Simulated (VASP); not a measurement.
Output of a VASP run:

OSZICAR:
```
       N       E                     dE             d eps       ncg     rms          rms(c)
DAV:   1     0.214385044986E+03    0.21439E+03   -0.14899E+04  1260   0.220E+03
DAV:   2     0.185232324885E+02   -0.19586E+03   -0.19339E+03  1260   0.441E+02
DAV:   3    -0.757751883354E+00   -0.19281E+02   -0.19164E+02  1438   0.146E+02
DAV:   4    -0.138280590894E+01   -0.62505E+00   -0.62420E+00  1388   0.284E+01
DAV:   5    -0.140892694618E+01   -0.26121E-01   -0.26120E-01  1696   0.551E+00    0.291E+00
DAV:   6    -0.136527253973E+01    0.43654E-01   -0.34062E-02  1444   0.248E+00    0.168E+00
DAV:   7    -0.134296519549E+01    0.22307E-01   -0.53842E-02  1324   0.253E+00    0.167E-01
DAV:   8    -0.134429789709E+01   -0.13327E-02   -0.50023E-03  1376   0.917E-01    0.602E-02
DAV:   9    -0.134462491039E+01   -0.32701E-03   -0.41122E-04  1572   0.143E-01    0.182E-02
DAV:  10    -0.134463439965E+01   -0.94893E-05   -0.35106E-05  1426   0.668E-02    0.469E-03
DAV:  11    -0.134463775654E+01   -0.33569E-05   -0.59725E-06  1002   0.174E-02    0.139E-03
DAV:  12    -0.134463788780E+01   -0.13126E-06   -0.19207E-07   762   0.595E-03
   1 F= -.13446379E+01 E0= -.13444878E+01  d E =-.134464E+01
```

**OUTCAR**
```
------------------------ aborting loop because EDIFF is reached ----------------------------------------
  FORCE on cell =-STRESS in cart. coord.  units (eV):
  Direction    XX          YY          ZZ          XY          YZ          ZX
  --------------------------------------------------------------------------------------
  Total       -0.0073845     -0.0073845     -0.0073845      0.0000000     -0.0000000     -0.0000000
  in kB       -0.1653780     -0.1653780     -0.1653780      0.0000000     -0.0000000     -0.0000000
  external PRESSURE =      -0.1653780 kB  Pullay stress =       0.0000000 kB
  volume of cell :       71.54
      direct lattice vectors                 reciprocal lattice vectors
     0.000000000  3.294895694  3.294895694    -0.151749872  0.151749872  0.151749872
     3.294895694  0.000000000  3.294895694     0.151749872 -0.151749872  0.151749872
     3.294895694  3.294895694  0.000000000     0.151749872  0.151749872 -0.151749872
 POSITION                                       TOTAL-FORCE (eV/Angst)
 -----------------------------------------------------------------------------------
      0.00000      0.00000      0.00000        -0.000000     -0.000000     -0.000000
      1.64745      1.64745      1.64745         0.000000      0.000000      0.000000
 -----------------------------------------------------------------------------------
    total drift:                                0.000000      0.000000      0.000000
  FREE ENERGIE OF THE ION-ELECTRON SYSTEM (eV)
  ---------------------------------------------------
  free  energy   TOTEN  =        -1.3446378878 eV

  energy  without entropy=       -1.3441877215  energy(sigma->0) =       -1.34448783

 reached required accuracy - stopping structural energy minimisation
```
(Selected blocks of OUTCAR.)

**POSCAR**
```
Sn
1
    0.0000000000     3.2948956935     3.2948956935
    3.2948956935     0.0000000000     3.2948956935
    3.2948956935     3.2948956935     0.0000000000
Sn
2
Direct
  0.0000000000   0.0000000000   0.0000000000
  0.2500000000   0.2500000000   0.2500000000
```

Problem. Write an INCAR and KPOINTS that could have produced this output.

Solution. This is not unique; one that fits is the input of the run itself, optB86b-vdW, plane waves, VASP's PBE PAW potentials (set 64).

**INCAR**
```
SYSTEM = Sn
PREC = Accurate
ENCUT = 520
EDIFF = 1E-6
NELM = 100
ALGO = Normal
LREAL = .FALSE.
LASPH = .TRUE.
ISMEAR = 1
SIGMA = 0.1
GGA = MK
PARAM1 = 0.1234
PARAM2 = 1.0
LUSE_VDW = .TRUE.
AGGAC = 0.0
LMAXMIX = 4
LWAVE = .FALSE.
LCHARG = .FALSE.
IBRION = 2
ISIF = 3
NSW = 60
EDIFFG = -0.01
```

File KPOINTS:
```
Automatic
0
gamma
9 9 9
```

POTCAR, in this order: Sn_d (PBE.64 set). Program: vasp_std.

The compound is Sn in the diamond structure, grey tin, stable below 13 °C. It was relaxed first. The start is the result of an earlier pass.
